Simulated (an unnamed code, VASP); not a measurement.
## SnSe2: VASP beside the unnamed code

Aim: how closely do two programs agree when they are given the same cell, functional and k mesh? The cell is taken from a series of runs on this material, whose earlier steps may have relaxed, scaled, displaced or heated it; both programs get it as it stands.

Calculated with the unnamed code; plane waves, with VASP 6.6.1 beside it; PBE.

## (1) The starting structure

The cell holds 3 atoms: 1 Sn and 2 Se. Cell: a = 3.946 Å, b = 3.946 Å, c = 29.927 Å, α = 90.0°, β = 90.0°, γ = 120.0°. Vacuum lies along c.

## (2) the unnamed code: zone-centre phonons, PBE, pair 1

The unnamed code runs on its PAW soft_1 files.

Second derivatives magnify differences that forces hide, and they need a tight electronic threshold.

input.yaml reads:

```yaml
crystal:
  lattice:
    - [3.9456945375, 0.0, 0.0]
    - [-1.9728472687, 3.417071705, 0.0]
    - [0.0, 0.0, 29.9272]
  atoms:
    - { symbol: Sn, position: [0.0, 0.0, 0.3341441899] }
    - { symbol: Se, position: [0.3333333333, 0.6666666667, 0.3866042373] }
    - { symbol: Se, position: [0.6666666667, 0.3333333333, 0.2816841425] }
  periodic: [true, true, false]
kpoints:
  mp_grid: { grid: [9, 9, 1] }
hamiltonian:
  xc: pbe
  pseudopotentials: { kind: paw, paw: { folder: soft_1 } }
scf:
  occupations: { method: fixed }
output:
  eigenvalues: true
phonons:
  method: dfpt
```

Run with:

```
$ dft run input.yaml --threads 4 --pin off --max-ram 16384MiB --backend cpu --events-out ev --progress --plain --runs-dir out
```

Numbers of over 12 decimals in the logs are rounded to 6 here.

The log of the run:

```text
Warning: crystal.symmetry: narrowed to the stabiliser of the run's FFT grids — unitary ops 12 → 6. A phonons.method: dfpt run fills in the rows of the dynamical matrix that it does not solve by its symmetry operations, which is exact only for operations that map its FFT grids onto themselves: filled in by any other, the frequencies could depend on the order in which like atoms are typed, or, by more than the grids' own error, on where the crystal sits among the grids' points. Excluded: 6 operations. The run can therefore solve more perturbations, solve them on more k-points, or both, and cost more. [rest of the remark cut]
Engine: dft, aarch64-unknown-linux-gnu
Pseudopotentials: kind: paw
Pseudopotential: Sn, paw, valence charge 14, recommended cutoff 420 eV (normal), soft_1/Sn.paw
Pseudopotential: Se, paw, valence charge 16, recommended cutoff 420 eV (normal), soft_1/Se.paw
Functional definition: PBE
  parameter kappa = 0.804
  parameter beta = 0.066725
  exchange = pbe_x(kappa = kappa, mu = beta*pi^2/3)
  correlation = pbe_c(beta = beta)
Crystal: 3 atoms, lattice volume = 403.500 Å³
Basis set: ecut = 420 eV, 7973 PW (Γ), exchange–correlation on 54×54×432 points (8 copies of the dense FFT grid, shifted against one another)
Bands: 28, of which v1, the nominal top of the filled ones, is band 23 counted from 1 (22 counted from 0)
Symmetry: 12 space group operations
k-points: 25 of 81 (irreducible under 2 space group operations, time reversal used)
Non-local potential: Sn, projectors of the file, l = 0: 2, l = 1: 2, l = 2: 2, l = 3: 1
Non-local potential: Se, projectors of the file, l = 0: 2, l = 1: 2, l = 2: 3, l = 3: 1
PAW form: soft (Blöchl's): semilocal exchange-correlation on the pseudo side does not see the compensation charge
PAW one-centre angular grid: Sn, 590 points (default); XC on 64 Gauss nodes
PAW one-centre angular grid: Se, 590 points (default); XC on 64 Gauss nodes
Initial density: superposition of atomic densities (neutral atoms: chi_scale 0, normalization atom)
Initial wavefunctions: pseudopotential atomic-orbital guess
Functional: x = pbe(κ = 0.804, μ = 0.219515), c = pbe(β = 0.066725)
iter 1 solved again at ethr=2.40e-3 eV; its pass at ethr=3.10e-3 eV (dr2=1.11e0 eV) is discarded
SCF iter   1: F=—  HF=-16963.758008 eV  |F-HF|=—  |Δ(HF+E_count)|=         —  Δρ=1.31e-2  dr2=1.11e0  ethr=2.40e-3  ⟨swp⟩=1.4  Hψ=3787  notcnv=0  defer=63
preconditioner: auto → Resta (q_TF=auto, 1.900 Å⁻¹)  ε∞=1.4  [insulator: Δε(μ)=1.218 eV  Ē_g=15.561 eV  n_scr=48 (ndim 8)  ℏωp=9.4 eV  f_vac=0.769  ε∞_Penn≈1.4  vacuum switching on, ρ_ref=1.8e-2 e/Å³]
SCF iter   2: F=—  HF=-16963.484007 eV  |F-HF|=—  |Δ(HF+E_count)|=   2.74e-1  Δρ=5.79e-3  dr2=1.65e-1  ethr=2.40e-3  ⟨swp⟩=4.3  Hψ=1236  notcnv=0  defer=74
SCF iter   3: F=—  HF=-16963.461596 eV  |F-HF|=—  |Δ(HF+E_count)|=   2.24e-2  Δρ=3.04e-3  dr2=3.49e-2  ethr=3.59e-4  ⟨swp⟩=4.0  Hψ=1374  notcnv=0  defer=74
SCF iter   4: F=—  HF=-16963.459732 eV  |F-HF|=—  |Δ(HF+E_count)|=   1.86e-3  Δρ=9.39e-4  dr2=2.96e-3  ethr=7.60e-5  ⟨swp⟩=3.2  Hψ=1011  notcnv=0  defer=74
SCF iter   5: F=—  HF=-16963.459961 eV  |F-HF|=—  |Δ(HF+E_count)|=   2.29e-4  Δρ=1.61e-4  dr2=7.69e-5  ethr=6.44e-6  ⟨swp⟩=3.1  Hψ=1135  notcnv=0  defer=74
SCF iter   6: F=—  HF=-16963.460008 eV  |F-HF|=—  |Δ(HF+E_count)|=   4.75e-5  Δρ=4.16e-5  dr2=6.19e-6  ethr=1.67e-7  ⟨swp⟩=3.4  Hψ=1444  notcnv=0  defer=74
SCF iter   7: F=—  HF=-16963.460011 eV  |F-HF|=—  |Δ(HF+E_count)|=   2.64e-6  Δρ=1.21e-5  dr2=3.58e-7  ethr=1.35e-8  ⟨swp⟩=2.8  Hψ=1144  notcnv=0  defer=74
SCF iter   8: F=—  HF=-16963.460052 eV  |F-HF|=—  |Δ(HF+E_count)|=   4.12e-5  Δρ=1.58e-6  dr2=1.31e-8  ethr=7.79e-10  ⟨swp⟩=3.8  Hψ=1634  notcnv=0  defer=74
SCF iter   9: F=—  HF=-16963.460052 eV  |F-HF|=—  |Δ(HF+E_count)|=   1.36e-9  Δρ=3.52e-7  dr2=8.14e-10  ethr=2.84e-11  ⟨swp⟩=3.0  Hψ=1352  notcnv=0  defer=74
SCF iter  10: F=-16963.460052 eV  HF=-16963.460052 eV  |F-HF|=6.55e-11  |Δ(HF+E_count)|=  8.08e-10  Δρ=6.29e-8  dr2=1.46e-11  ethr=1.00e-12  ⟨swp⟩=28.5  Hψ=7052  notcnv=0
SCF 1 converged in 10 iterations: F = -16963.460052 eV  dr2 = 1.46e-11
  greatest PAW one-centre occupation: 1.000 electrons in one spin orbital (limit 2), on the Se atom at site 2 (counted from 0), in its partial waves of l = 2
DFPT response loops at Γ: preconditioner auto → none (the input reference at scf.mixing.eps_inf says where Resta's filter doesn't serve); β = 0.50; Broyden in place of MSR1
SCF converged after 10 iterations
Free energy (F): -16963.460052 eV
Harris-Foulkes:  -16963.460052 eV  (|F-HF|=6.55e-11)
Internal energy: -16963.460052 eV  (E = F + TS)
E sigma→0 (E₀):  -16963.460052 eV
Fermi energy:    -6.221263 eV
--- Per-component energies (eV) ---
  E_band       = -1501.424383
  E_kinetic    = 387.243819
  E_local      = -89976.097622  (includes V_loc(G=0)·N_el)
  E_nonlocal   = -563.657493
  E_hartree    = 44806.453435
  E_xc         = -294.109672
  E_vxc        = -258.489758  (∫ρ·V_xc dr)
  E_paw        = -8631.820081  (= ΣΔE_a)
  E_vpaw       = -703.329982  (= ΣTr[D̂ρ^β])
  E_aug_tail   = -0.000461  (compensation charges beyond the density's cutoff)
  E_ewald      = 37308.528023
  E_smearing   = -0.000000  (= −TS)
  E_closure    = -0.000000  (closes the sum)
  Σ components = -16963.460052   (vs F -16963.460052, Δ=0.00e0)
--- Band table (eV; the first three rows and the last of 25) ---
  k-point 0: bands = [... 19 lower, -6.6978, -6.6978, -6.3238, -6.3238, -4.8485, -3.2836, -1.7224, -1.7224, ... 1 higher]
  k-point 1: bands = [... 19 lower, -7.0486, -6.9128, -6.8223, -6.2213, -4.3155, -2.6827, -1.8164 (-1.8164°), -1.4621, ... 1 higher]
  k-point 2: bands = [... 19 lower, -7.6719, -7.5913, -6.7749, -6.2453, -4.3019, -2.2940, -0.9276 (-0.9276°), -0.9102, ... 1 higher]
  k-point 24: bands = [... 19 lower, -9.0632, -8.0671, -7.1477, -6.4457, -4.2415, -1.3721, -0.6263, -0.3814, ... 1 higher]
  ° read free of the cell's end (the report's vacuum.weakly_bound_levels)
--- Phonons (Γ-DFPT): 6 representative perturbations + reference, on 25 of 81 k-points (Σ response iterations 22) ---
  ASR residual: 7.725e-5 → 0.000e0 eV/Å²; symmetrization residual: 3.995e-5 eV/Å²
  The last average, over the group as it would stand without the narrowing to the FFT grids, took up to 7.506e-6 eV/Å² of the zone centre's force constants
  ASR residual per site (eV/Å²): 7.72e-5 5.09e-5 1.87e-5
  Γ frequencies (cm⁻¹): 0.00 0.00 0.00 103.04 103.04 130.98 130.98 169.62 238.53
  non-analytic LO–TO correction: not included (Born effective charges unavailable; polar crystals: no LO–TO splitting at Γ)
```

Run time: 52 s. Hardware: 4 threads of Arm Neoverse V2, shared host; peak memory 1.4 GiB.

In the SCF lines HF is the Harris–Foulkes energy and dr2 the Hartree energy of the density residual, in eV; the loop may stop once dr2 is under the threshold and the program's other checks hold. Hψ counts applications of the Hamiltonian.

[end of part 1 of 3]

[Lines on the potential files, build, host, timing and source positions are cut from VASP's logs without a mark.]

[Logs are printed without paths, hosts, clocks, repeated set-up lines and the standing remarks that a program may print on its own settings, such as how far it seeks lower states.]

[Hosts, paths, dates, database ids (printed as entryN), source tags and the programs' standing remarks are cut or masked in the printed files.]

[VASP runs that did not converge can be left out without a line of their own.]
